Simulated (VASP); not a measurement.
All values below come from PBE GGA with D4 dispersion, VASP's PBE PAW potentials (set 64) (plane waves; VASP 6.6.1).

The input files of a VASP run:

**KPOINTS**
```
k-points along high-symmetry lines
10
Line-mode
Reciprocal
  0.000000   0.000000   0.000000 ! GAMMA
 -0.000000   0.500000   0.000000 ! M

 -0.000000   0.500000   0.000000 ! M
 -0.333333   0.666667   0.000000 ! K

 -0.333333   0.666667   0.000000 ! K
  0.000000   0.000000   0.000000 ! GAMMA

  0.000000   0.000000   0.000000 ! GAMMA
  0.000000   0.000000   0.500000 ! A

  0.000000   0.000000   0.500000 ! A
 -0.000000   0.500000   0.500000 ! L

 -0.000000   0.500000   0.500000 ! L
 -0.333333   0.666667   0.500000 ! H

 -0.333333   0.666667   0.500000 ! H
  0.000000   0.000000   0.500000 ! A

 -0.000000   0.500000   0.500000 ! L
 -0.000000   0.500000   0.000000 ! M

 -0.333333   0.666667   0.500000 ! H
 -0.333333   0.666667   0.000000 ! K
```

### POSCAR
```
MoSe2
1
    1.6414967063    -2.8431561147    -0.0000000000
    1.6414967063     2.8431561147     0.0000000000
    0.0000000000     0.0000000000    12.8159516109
Mo Se
2 4
Direct
  0.3333330000   0.6666670000   0.2500000000
  0.6666670000   0.3333330000   0.7500000000
  0.3333330000   0.6666670000   0.8807117970
  0.6666670000   0.3333330000   0.3807117970
  0.6666670000   0.3333330000   0.1192882030
  0.3333330000   0.6666670000   0.6192882030
```

INCAR:
```
SYSTEM = MoSe2
PREC = Accurate; ENCUT = 520; LREAL = .FALSE.
LASPH = .TRUE.; ICHARG = 11
EDIFF = 1E-7; NELM = 100; ALGO = Normal
LMAXMIX = 4
ISMEAR = 0; SIGMA = 0.05
GGA = PE; IVDW = 13
LWAVE = .FALSE.; LCHARG = .FALSE.; LORBIT = 11
```

POTCAR, in this order: Mo_sv Se (PBE.64 set). Program: vasp_std. Read from the step before: CHGCAR.

What VASP printed:

**OUTCAR**
```
 ion  position               nearest neighbor table
   1  0.333  0.667  0.250-   5 2.53   5 2.53   4 2.53   4 2.53   5 2.53   4 2.53
   2  0.667  0.333  0.750-   3 2.53   6 2.53   3 2.53   6 2.53   3 2.53   6 2.53
   3  0.333  0.667  0.881-   2 2.53   2 2.53   2 2.53
   4  0.667  0.333  0.381-   1 2.53   1 2.53   1 2.53
   5  0.667  0.333  0.119-   1 2.53   1 2.53   1 2.53
   6  0.333  0.667  0.619-   2 2.53   2 2.53   2 2.53
  LATTYP: Found a hexagonal cell.
 ALAT       =     3.2829937754
 C/A-ratio  =     3.9037392355
 Subroutine PRICEL returns:
 Original cell was already a primitive cell.
 Subroutine GETGRP returns: Found 24 space group operations
The static configuration has the point symmetry D_3d.
 The point group associated with its full space group is D_6h.
The dynamic configuration has the point symmetry D_3d.
 Subroutine INISYM returns: Found 24 space group operations
   k-points           NKPTS =     90   k-points in BZ     NKDIM =     90   number of bands    NBANDS=     31
   number of dos      NEDOS =    301   number of ions     NIONS =      6
   total plane-waves  NPLWV =  55296
   dimension x,y,z NGX =    24 NGY =   24 NGZ =   96
   dimension x,y,z NGXF=    48 NGYF=   48 NGZF=  192
   ions per type =               2   4
   PREC   = accura    normal or accurate (medium, high low for compatibility)
   ISTART =      0    job   : 0-new  1-cont  2-samecut
   ICHARG =     11    charge: 1-file 2-atom 10-const
   ISPIN  =      1    spin polarized calculation?
   LNONCOLLINEAR =      F non collinear calculations
   LSORBIT =      F    spin-orbit coupling
   INIWAV =      1    electr: 0-lowe 1-rand  2-diag
   ENCUT  =  520.0 eV  38.22 Ry    6.18 a.u.   6.10  6.10 23.83*2*pi/ulx,y,z
   NELM   =    100;   NELMIN=  2; NELMDL= -5     # of ELM steps
   EDIFF  = 0.1E-06   stopping-criterion for ELM
   LREAL  =      F    real-space projection
   NLSPLINE    = F    spline interpolate recip. space projectors
   LMAXMIX     =    4 max onsite mixed and CHGCAR
   VOSKOWN=      0    Vosko Wilk Nusair interpolation
   EDIFFG = 0.1E-05   stopping-criterion for IOM
   NSW    =      0    number of steps for IOM
   NBLOCK =      1;   KBLOCK =      1    inner block; outer block
...
```

File OSZICAR:
```
       N       E                     dE             d eps       ncg     rms          rms(c)
DAV:   1     0.446104560416E+03    0.44610E+03   -0.29362E+04  6364   0.156E+03
DAV:   2    -0.138276145539E+02   -0.45993E+03   -0.44988E+03  6941   0.386E+02
DAV:   3    -0.382339746863E+02   -0.24406E+02   -0.24084E+02  7137   0.743E+01
DAV:   4    -0.388353589083E+02   -0.60138E+00   -0.59948E+00  6889   0.108E+01
DAV:   5    -0.388521426807E+02   -0.16784E-01   -0.16777E-01  7500   0.150E+00
DAV:   6    -0.388524498762E+02   -0.30720E-03   -0.30699E-03  6932   0.195E-01
DAV:   7    -0.388524592946E+02   -0.94184E-05   -0.94165E-05  7559   0.267E-02
DAV:   8    -0.388524594756E+02   -0.18102E-06   -0.18099E-06  6084   0.379E-03
DAV:   9    -0.388524594833E+02   -0.77198E-08   -0.77161E-08  4680   0.731E-04
   1 F= -.41700341E+02 E0= -.41700341E+02  d E =-.156499E-22
```

OUTCAR:
```
 val. band max:        6.5865741948   @ k =   0.0000   0.0000   0.0000

 cond. band min:       7.3529115043   @ k =  -0.1852   0.3704   0.0000



 k-point     1 :       0.0000    0.0000    0.0000
  band No.  band energies     occupation
      1     -54.6000      2.00000
      2     -54.5999      2.00000
      3     -28.7670      2.00000
      4     -28.7670      2.00000
      5     -28.5733      2.00000
      6     -28.5733      2.00000
      7     -28.5733      2.00000
      8     -28.5733      2.00000
      9      -8.2869      2.00000
     10      -7.9446      2.00000
     11      -7.3738      2.00000
     12      -6.8682      2.00000
     13       0.0590      2.00000
     14       1.3084      2.00000
     15       3.0962      2.00000
     16       4.0881      2.00000
     17       4.0881      2.00000
     18       4.1072      2.00000
     19       4.1072      2.00000
     20       5.0649      2.00000
     21       5.0649      2.00000
     22       5.1213      2.00000
     23       5.1214      2.00000
     24       5.4342      2.00000
     25       5.8676      2.00000
     26       6.5866      2.00000
     27       9.0650      0.00000
     28       9.0663      0.00000
     29       9.1436      0.00000
     30       9.1494      0.00000
     31       9.2129      0.00000

 k-point     2 :       0.0000    0.0556    0.0000
  band No.  band energies     occupation
      1     -54.5992      2.00000
      2     -54.5992      2.00000
      3     -28.7653      2.00000
      4     -28.7652      2.00000
      5     -28.5816      2.00000
      6     -28.5816      2.00000
      7     -28.5752      2.00000
      8     -28.5752      2.00000
      9      -8.2430      2.00000
     10      -7.9017      2.00000
     11      -7.3469      2.00000
     12      -6.8467      2.00000
     13       0.1131      2.00000
     14       1.3619      2.00000
     15       3.0468      2.00000
     16       3.9694      2.00000
     17       3.9947      2.00000
     18       4.1300      2.00000
...
```

The density is held fixed in this step, so its total energy and stress have no physical meaning.

The compound is MoSe2 in the 2H layered structure. It was relaxed first.
